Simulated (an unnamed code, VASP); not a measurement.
# Cross-check of CF (F-CC-F chair bilayer, AB) between VASP and the unnamed code

Aim: how closely do two programs agree when they are given the same cell, functional and k mesh? Of the first pair: The structure shown is the start of the unnamed-code relaxation below; VASP solves that cell, so the two are compared at the walk's first step.

Main program and level: unnamed code; plane waves, with VASP 6.6.1 beside it; PBE with D3(BJ).

### 1. The starting structure

The cell holds 8 atoms: 4 F and 4 C. Cell: a = 2.508 Å, b = 2.508 Å, c = 41.867 Å, α = 90.0°, β = 90.0°, γ = 120.0°. Vacuum lies along c. The height across the vacuum is the one that the program set for its solve, not the one typed.

### 2. The unnamed code: relaxation, PBE with D3(BJ)

The unnamed code runs on its default PAW (the set named soft_2) files.

The two programs are compared at the cell with which this relaxation starts, whose forces are those of its first step.

input.yaml

```yaml
crystal:
  lattice:
    - [2.508, 0.0, 0.0]
    - [-1.254, 2.1719917127, 0.0]
    - [0.0, 0.0, 25.0333333347]
  atoms:
    - { symbol: F, position: [0.6666666667, 0.3333333333, 0.3195739014] }
    - { symbol: C, position: [0.6666666667, 0.3333333333, 0.3727030626] }
    - { symbol: C, position: [0.3333333333, 0.6666666667, 0.392942743] }
    - { symbol: F, position: [0.3333333333, 0.6666666667, 0.4460719042] }
    - { symbol: F, position: [0.0, 0.0, 0.5539280958] }
    - { symbol: C, position: [0.0, 0.0, 0.607057257] }
    - { symbol: C, position: [0.6666666667, 0.3333333333, 0.6272969374] }
    - { symbol: F, position: [0.6666666667, 0.3333333333, 0.6804260986] }
  periodic: [true, true, false]
kpoints:
  mp_grid: { grid: [12, 12, 1] }
hamiltonian:
  xc: pbe
  dispersion: d3bj
scf:
  occupations: { method: fermi_dirac, width: 0.05 }
relax:
  f_tol: 0.01
  max_steps: 90
  cell: {}
```

Started as:

```sh
$ dft run input.yaml --threads 4 --pin off --max-ram 8192MiB --backend cpu --events-out ev --progress --plain --runs-dir out
```

Numbers of over 12 decimals in the logs are rounded to 6 here.

What it wrote:

```text
Warning: crystal.periodic: the lattice vector that does not repeat stood 0.000° off the slab's normal, 25.033 Å along it as the deck builds it. The run solves the slab on a vector along the normal, 41.867 Å long, with every atom where it was (on the deck's vector they left 16.00 Å outside them, and the widest stretch free of ions among them is 2.70 Å). A fractional position that the run reports is one of the run's ce [...]
crystal.periodic: the lattice vector that does not repeat stood 0.000° off the slab's normal, 25.033 Å along it as the deck builds it. The run solves the slab on a vector along the normal, 41.867 Å long, with every atom where it was (on the deck's vector they left 16.00 Å outside them, and the widest stretch free of ions among them is 2.70 Å). A fractional position that the run reports is one of the run's cell, which [...]
Engine: dft, aarch64-unknown-linux-gnu
Pseudopotentials: kind: paw
Pseudopotential: F, paw, valence charge 7, recommended cutoff 420 eV (normal), F.paw
Pseudopotential: C, paw, valence charge 4, recommended cutoff 420 eV (normal), C.paw
Functional definition: PBE
  parameter kappa = 0.804
  parameter beta = 0.066725
  exchange = pbe_x(kappa = kappa, mu = beta*pi^2/3)
  correlation = pbe_c(beta = beta)
Crystal: 8 atoms, lattice volume = 228.063 Å³
Basis set: ecut = 420 eV, 4453 PW (Γ), exchange–correlation on 36×36×576 points (8 copies of the dense FFT grid, shifted against one another)
Bands: 30, of which v1, the nominal top of the filled ones, is band 22 counted from 1 (21 counted from 0)
Symmetry: 12 space group operations
Space group: P-3m1 (ITA 164), of the structure as read, at distance tolerance 6.1e-5 Å
k-points: 19 of 144
Non-local potential: F, projectors of the file, l = 0: 2, l = 1: 2, l = 2: 1
Non-local potential: C, projectors of the file, l = 0: 2, l = 1: 2, l = 2: 1
PAW form: soft (Blöchl's): semilocal exchange-correlation on the pseudo side does not see the compensation charge
PAW one-centre angular grid: F, 110 points (default); XC on 64 Gauss nodes
PAW one-centre angular grid: C, 110 points (default); XC on 64 Gauss nodes
Initial density: superposition of atomic densities (neutral atoms: chi_scale 0, normalization atom), corrected by the library's trained network
Initial wavefunctions: pseudopotential atomic-orbital guess
[...]
SCF 9 converged in 5 iterations: F = -4233.264596 eV  dr2 = 2.07e-8
relax step   9: F+E_penalty+E_count = -4233.26459575 eV  Δ(F+E_penalty+E_count) = +3.437e-4 eV  max|allowed force component| = 2.772e-4 eV/Å  Δτ_max = 0.0006 Å  P = +0.002 N/m  Ω = 244.646 Å³  energy of the carried Pulay correction = -3.735e-3 eV  fix = [c, alpha, beta]  reactions: c +0.000 N/m  (5 SCF iters, dr2 threshold 2.22e-8 eV, accepted)
[...]
relax step  10: F+E_penalty+E_count = -4233.26876416 eV  Δ(F+E_penalty+E_count) = -4.168e-3 eV  max|allowed force component| = 4.819e-4 eV/Å  Δτ_max = 0.0000 Å  P = +0.059 N/m  Ω = 244.646 Å³  fix = [c, alpha, beta]  reactions: c +0.000 N/m  stress off target by 5.88e-2 N/m on what of the cell is left free  SCF on the basis re-selected at this cell (its energy is not comparable with the rows above)  (7 SCF iters)
[...]
relax step  11: F+E_penalty+E_count = -4233.26865526 eV  Δ(F+E_penalty+E_count) = +1.089e-4 eV  max|allowed force component| = 4.803e-4 eV/Å  Δτ_max = 0.0009 Å  P = +0.000 N/m  Ω = 244.698 Å³  energy of the carried Pulay correction = -1.118e-4 eV  fix = [c, alpha, beta]  reactions: c +0.000 N/m  (6 SCF iters, dr2 threshold 2.39e-9 eV, accepted)
[...]
relax step  12: F+E_penalty+E_count = -4233.26869710 eV  Δ(F+E_penalty+E_count) = -4.184e-5 eV  max|allowed force component| = 4.703e-4 eV/Å  Δτ_max = 0.0000 Å  P = +0.001 N/m  Ω = 244.698 Å³  fix = [c, alpha, beta]  reactions: c +0.000 N/m  stress off target by 1.42e-3 N/m on what of the cell is left free  SCF on the basis re-selected at this cell (its energy is not comparable with the rows above)  (5 SCF iters)
basis re-selected at this cell: Δ(F+E_penalty+E_count) = -4.184e-5 eV, ΔP = +0.001 N/m vs the last step (what re-selecting the basis moved, of the pressure what is left beyond the Pulay correction that the steps carried, after the strain that the cell walked since its last selection, with what the two solves' SCF thresholds leave and, on support functions, any second-order correction that the steps lacked; it is no m [...]
SCF converged after 5 iterations
Free energy (F): -4233.268697 eV
Harris-Foulkes:  -4233.268697 eV  (|F-HF|=7.37e-11)
Internal energy: -4233.268697 eV  (E = F + TS)
E sigma→0 (E₀):  -4233.268697 eV
Fermi energy:    -6.112313 eV
--- Per-component energies (eV) ---
  E_band       = -764.584396
  E_kinetic    = 1183.138841
  E_local      = -203852.172434  (includes V_loc(G=0)·N_el)
  E_nonlocal   = 399.048033
  E_hartree    = 101218.917765
  E_xc         = -508.206191
  E_vxc        = -643.417723  (∫ρ·V_xc dr)
  E_paw        = -1197.472443  (= ΣΔE_a)
  E_vpaw       = -289.025108  (= ΣTr[D̂ρ^β])
  E_aug_tail   = 0.008268  (compensation charges beyond the density's cutoff)
  E_ewald      = 98524.114618
  E_disp       = -0.645154  (pairwise vdW)
  E_smearing   = -0.000000  (= −TS)
  E_closure    = -0.000000  (closes the sum)
  Σ components = -4233.268697   (vs F -4233.268697, Δ=0.00e0)
--- Forces (eV/Å), atoms counted from 1 ---
  atom   1  F     -0.00000000    -0.00000000     0.00025413
  atom   2  C      0.00000000     0.00000000    -0.00045923
  atom   3  C      0.00000000    -0.00000000     0.00047029
  atom   4  F      0.00000000     0.00000000    -0.00045756
  atom   5  F      0.00000000    -0.00000000     0.00045756
  atom   6  C      0.00000000     0.00000000    -0.00047029
  atom   7  C      0.00000000    -0.00000000     0.00045923
  atom   8  F      0.00000000     0.00000000    -0.00025413
  max |Σ_I F_I| component: 8.10e-17 eV/Å
--- 2D stress c σ (N/m, compression-positive) ---
        0.001422      -0.000000      -0.000000
       -0.000000       0.001422      -0.000000
       -0.000000      -0.000000       0.000000
  P = ½ c Tr σ = 0.0014 N/m
--- Relaxed structure (9 steps of the walk, 9 accepted, 3 SCFs on fresh bases) ---
  F+E_penalty+E_count = -4233.26869710 eV   max|allowed force component| = 4.703e-4 eV/Å   (the final SCF, on the basis selected at the relaxed cell)
  cell:  # Å, volume = 244.6979 Å³
    - [2.597859, 0, 0]
    - [-1.298929, 2.249812, 0]
    - [0, 0, 41.866666674133]
  atoms:
    - { symbol: F, position: [0.666667, 0.333333, 0.189409] }
    - { symbol: C, position: [0.666667, 0.333333, 0.222167] }
    - { symbol: C, position: [0.333333, 0.666667, 0.233922] }
    - { symbol: F, position: [0.333333, 0.666667, 0.266672] }
    - { symbol: F, position: [2.3129646340972076e-18, 1.3877787809430038e-17, 0.331258] }
    - { symbol: C, position: [2.3129646340972176e-18, 1.3877787809430044e-17, 0.364008] }
    - { symbol: C, position: [0.666667, 0.333333, 0.375763] }
    - { symbol: F, position: [0.666667, 0.333333, 0.408521] }
```

Elapsed: 24 s, on 4 threads of Arm Neoverse V1, shared host; peak memory 0.58 GiB.

### 3. VASP: single point, PBE with D3(BJ), start cell, pair 1

The same cell, functional, mesh and smearing now go to VASP, with its own data sets.

Lines of VASP's logs that name or quote its potential files are left out.

INCAR

```
SYSTEM = CF
PREC = Accurate
ENCUT = 520
EDIFF = 1E-06
NELM = 120
ISMEAR = -1
SIGMA = 0.05
LREAL = .FALSE.
ALGO = Normal
GGA = PE
IVDW = 12
NBANDS = 30
LORBIT = 11
LWAVE = .FALSE.
LCHARG = .FALSE.
ISIF = 2
LDIPOL = .TRUE.
IDIPOL = 3
DIPOL = 0.5 0.5 0.299
LVHAR = .TRUE.
LASPH = .TRUE.
GGA_COMPAT = .FALSE.
EFERMI = MIDGAP
NELMDL = -8
KPAR = 2
```

POSCAR

```
CF
1.0
    2.5080000000      0.0000000000      0.0000000000
   -1.2540000000      2.1719920000      0.0000000000
    0.0000000000      0.0000000000     41.8666670000
F C
4 4
Direct
    0.6666665899      0.3333331799      0.1910828010
    0.3333331799      0.6666663597      0.2667197511
    0.0000000000      0.0000000000      0.3312101964
    0.6666665899      0.3333331799      0.4068471226
    0.6666665899      0.3333331799      0.2228503167
    0.3333331799      0.6666663597      0.2349522354
    0.0000000000      0.0000000000      0.3629777121
    0.6666665899      0.3333331799      0.3750796069
```

KPOINTS

```
Automatic mesh
0
Gamma
12 12 1
0 0 0
```

Potentials, in the order of the species: F and C (PBE family, release 64).

Started as:

```sh
$ mpirun -np 2 vasp_std
```

What it wrote:

```text
[banner, memory and clock lines left out]
running    2 mpi-ranks, on    1 nodes
 distrk:  each k-point on    1 cores,    2 groups
 distr:  one band on    1 cores,    1 groups

 POSCAR found type information on POSCAR F C
 POSCAR found :  2 types and       8 ions
 LDA part: xc-table for (Slater+PW92), standard interpolation
 POSCAR, INCAR and KPOINTS ok, starting setup
 FFT: planning ... GRIDC
 FFT: planning ... GRID_SOFT
 FFT: planning ... GRID
 WAVECAR not read
 entering main loop
       N       E                     dE             d eps       ncg     rms          rms(c)
DAV:   1     0.422381365517E+03    0.42238E+03   -0.20774E+04  1260   0.121E+03
DAV:   2    -0.104008895541E+02   -0.43278E+03   -0.40431E+03  1566   0.316E+02
DAV:   3    -0.514573857333E+02   -0.41056E+02   -0.40924E+02  1484   0.111E+02
DAV:   4    -0.520129625854E+02   -0.55558E+00   -0.55428E+00  1472   0.147E+01
DAV:   5    -0.520232650086E+02   -0.10302E-01   -0.10294E-01  1452   0.187E+00
DAV:   6    -0.520236365251E+02   -0.37152E-03   -0.37120E-03  1542   0.322E-01
DAV:   7    -0.520236483139E+02   -0.11789E-04   -0.11787E-04  1476   0.522E-02
DAV:   8    -0.520236489294E+02   -0.61546E-06   -0.61512E-06  1454   0.105E-02    0.119E+01
DAV:   9    -0.502615013593E+02    0.17621E+01   -0.30138E+00  1320   0.126E+01    0.649E+00
DAV:  10    -0.499111639861E+02    0.35034E+00   -0.75363E-01  1450   0.608E+00    0.217E+00
DAV:  11    -0.499179005145E+02   -0.67365E-02   -0.15079E-01  1542   0.294E+00    0.574E-01
DAV:  12    -0.499161698292E+02    0.17307E-02   -0.19773E-02  1424   0.128E+00    0.240E-01
DAV:  13    -0.499161762886E+02   -0.64594E-05   -0.45608E-03  1430   0.459E-01    0.363E-02
DAV:  14    -0.499161982120E+02   -0.21923E-04   -0.12709E-04  1486   0.846E-02    0.165E-02
DAV:  15    -0.499162521399E+02   -0.53928E-04   -0.18966E-05  1422   0.304E-02    0.630E-03
DAV:  16    -0.499162754266E+02   -0.23287E-04   -0.18682E-06  1334   0.114E-02    0.202E-03
DAV:  17    -0.499163022796E+02   -0.26853E-04   -0.74244E-07  1092   0.868E-03    0.152E-03
DAV:  18    -0.499163186193E+02   -0.16340E-04   -0.28865E-07  1068   0.419E-03    0.879E-04
DAV:  19    -0.499163359426E+02   -0.17323E-04   -0.30642E-07  1070   0.242E-03    0.645E-04
DAV:  20    -0.499163435944E+02   -0.76518E-05   -0.27701E-07  1116   0.319E-03    0.447E-04
DAV:  21    -0.499163461982E+02   -0.26038E-05   -0.37176E-08  1022   0.133E-03    0.275E-04
DAV:  22    -0.499163477807E+02   -0.15825E-05   -0.14163E-08   988   0.111E-03    0.194E-04
DAV:  23    -0.499163492128E+02   -0.14321E-05   -0.19224E-08  1054   0.765E-04    0.142E-04
DAV:  24    -0.499163499756E+02   -0.76275E-06   -0.14660E-08  1042   0.484E-04
   1 F= -.50613527E+02 E0= -.50613527E+02  d E =-.434841E-14
```

OUTCAR, selected parts (step 3):

```text
ion  position               nearest neighbor table
   1  0.667  0.333  0.191-   5 1.33
   2  0.333  0.667  0.267-   6 1.33
   3  0.000  0.000  0.331-   7 1.33
   4  0.667  0.333  0.407-   8 1.33
   5  0.667  0.333  0.223-   1 1.33   6 1.53   6 1.53   6 1.53
   6  0.333  0.667  0.235-   2 1.33   5 1.53   5 1.53   5 1.53
   7  0.000  0.000  0.363-   3 1.33   8 1.53   8 1.53   8 1.53
   8  0.667  0.333  0.375-   4 1.33   7 1.53   7 1.53   7 1.53

  LATTYP: Found a hexagonal cell.
 ALAT       =     2.5080000000
 C/A-ratio  =    16.6932484051

 Subroutine GETGRP returns: Found 12 space group operations
 (whereof  6 operations were pure point group operations)

The static configuration has the point symmetry C_3v.
 The point group associated with its full space group is D_3d.

 Found     19 irreducible k-points:

   k-points           NKPTS =     19   k-points in BZ     NKDIM =     19   number of bands    NBANDS=     30

   dimension x,y,z NGX =    20 NGY =   20 NGZ =  320
   dimension x,y,z NGXF=    40 NGYF=   40 NGZF=  640

   ENCUT  =  520.0 eV  38.22 Ry    6.18 a.u.   4.66  4.66 77.84*2*pi/ulx,y,z

   NELECT =      44.0000    total number of electrons

 k-points in reciprocal lattice and weights: Automatic mesh
   0.00000000  0.00000000  0.00000000       0.007
   0.08333333  0.00000000  0.00000000       0.042
   0.16666667  0.00000000  0.00000000       0.042
   0.25000000  0.00000000  0.00000000       0.042
   0.33333333  0.00000000  0.00000000       0.042
   0.41666667  0.00000000  0.00000000       0.042
   0.50000000  0.00000000  0.00000000       0.021
   0.08333333  0.08333333  0.00000000       0.042
   0.16666667  0.08333333  0.00000000       0.083
[...]
0.33333333  0.25000000  0.00000000       0.083
   0.33333333  0.33333333  0.00000000       0.014

 dipolmoment           0.000000      0.000000      0.000012 electrons x Angstroem

 average (electrostatic) potential at core
       1 -84.6611       2 -84.6632       3 -84.6631       4 -84.6608       5 -60.4527
       6 -60.4518       7 -60.4517       8 -60.4525

 E-fermi :  -2.8250

 k-point     1 :       0.0000    0.0000    0.0000
  band No.  band energies     occupation
    ...
     18      -7.8836      2.00000
     19      -4.3751      2.00000
     20      -4.3751      2.00000
     21      -4.3688      2.00000
     22      -4.3688      2.00000
     23      -1.2812      0.00000
     24      -0.9810      0.00000
     25       2.6909      0.00000
     26       2.7079      0.00000
     27       2.9142      0.00000
    ...

 k-point     2 :       0.0833    0.0000    0.0000
  band No.  band energies     occupation
    ...
     18      -7.9141      2.00000
     19      -4.8889      2.00000
     20      -4.8825      2.00000
     21      -4.5702      2.00000
     22      -4.5625      2.00000
     23      -0.8786      0.00000
     24      -0.5801      0.00000
     25       2.8960      0.00000
     26       2.9159      0.00000
     27       3.1305      0.00000
    ...

 k-point     3 :       0.1667    0.0000    0.0000
  band No.  band energies     occupation
    ...
     18      -8.0078      2.00000
     19      -5.9924      2.00000
     20      -5.9792      2.00000
     21      -4.9964      2.00000
     22      -4.9851      2.00000
     23      -0.1160      0.00000
     24       0.1335      0.00000
     25       3.3821      0.00000
     26       3.4182      0.00000
     27       3.7374      0.00000
    ...

 Edisp (eV)   -0.69718

  Total       7.49922     7.49923    12.17381    -0.00000     0.00000     0.00000
  in kB      52.68328    52.68329    85.52303    -0.00000     0.00000     0.00000
  external pressure =       63.63 kB  Pullay stress =        0.00 kB

  energy-cutoff  :      520.00
  volume of cell :      228.06
      direct lattice vectors                 reciprocal lattice vectors
     2.508000000  0.000000000  0.000000000     0.398724083  0.230203426  0.000000000
    -1.254000000  2.171992000  0.000000000     0.000000000  0.460406852  0.000000000
     0.000000000  0.000000000 41.866667000     0.000000000  0.000000000  0.023885350

 POSITION                                       TOTAL-FORCE (eV/Angst)
 -----------------------------------------------------------------------------------
      1.25400      0.72400      8.00000        -0.000000      0.000000     -2.214825
      0.00000      1.44799     11.16667        -0.000000     -0.000000      2.196652
      0.00000      0.00000     13.86667         0.000000      0.000000     -2.196652
      1.25400      0.72400     17.03333         0.000000      0.000000      2.214825
      1.25400      0.72400      9.33000         0.000000     -0.000000      1.582360
      0.00000      1.44799      9.83667        -0.000000      0.000000     -1.568388
      0.00000      0.00000     15.19667         0.000000     -0.000000      1.568388
      1.25400      0.72400     15.70333        -0.000000     -0.000000     -1.582360
 -----------------------------------------------------------------------------------
    total drift:                                0.000000      0.002863      0.002991

  FREE ENERGIE OF THE ION-ELECTRON SYSTEM (eV)
  ---------------------------------------------------
  free  energy   TOTEN  =       -50.6135270632 eV

  energy  without entropy=      -50.6135270632  energy(sigma->0) =      -50.61352706

 vacuum level on the upper side and lower side of the slab         2.879         2.879

 total charge
# of ion       s       p       d       tot
------------------------------------------
    1        1.754   4.407   0.000   6.161
    2        1.754   4.407   0.000   6.162
    3        1.754   4.407   0.000   6.162
    4        1.754   4.407   0.000   6.161
    5        0.840   1.731   0.000   2.571
    6        0.840   1.731   0.000   2.571
    7        0.840   1.731   0.000   2.571
    8        0.840   1.731   0.000   2.571
--------------------------------------------------
tot         10.376  24.553   0.000  34.929

[... 3 further parts left out ...]
```

(Part 1 of 2 ends here.)

[Lines on the potential files, build, host, timing and source positions are cut from VASP's logs without a mark.]

[Logs are printed without paths, hosts, clocks, repeated set-up lines and the standing remarks that a program may print on its own settings, such as how far it seeks lower states.]

[Hosts, paths, dates, database ids (printed as entryN), source tags and the programs' standing remarks are cut or masked in the printed files.]

[VASP runs that did not converge can be left out without a line of their own.]
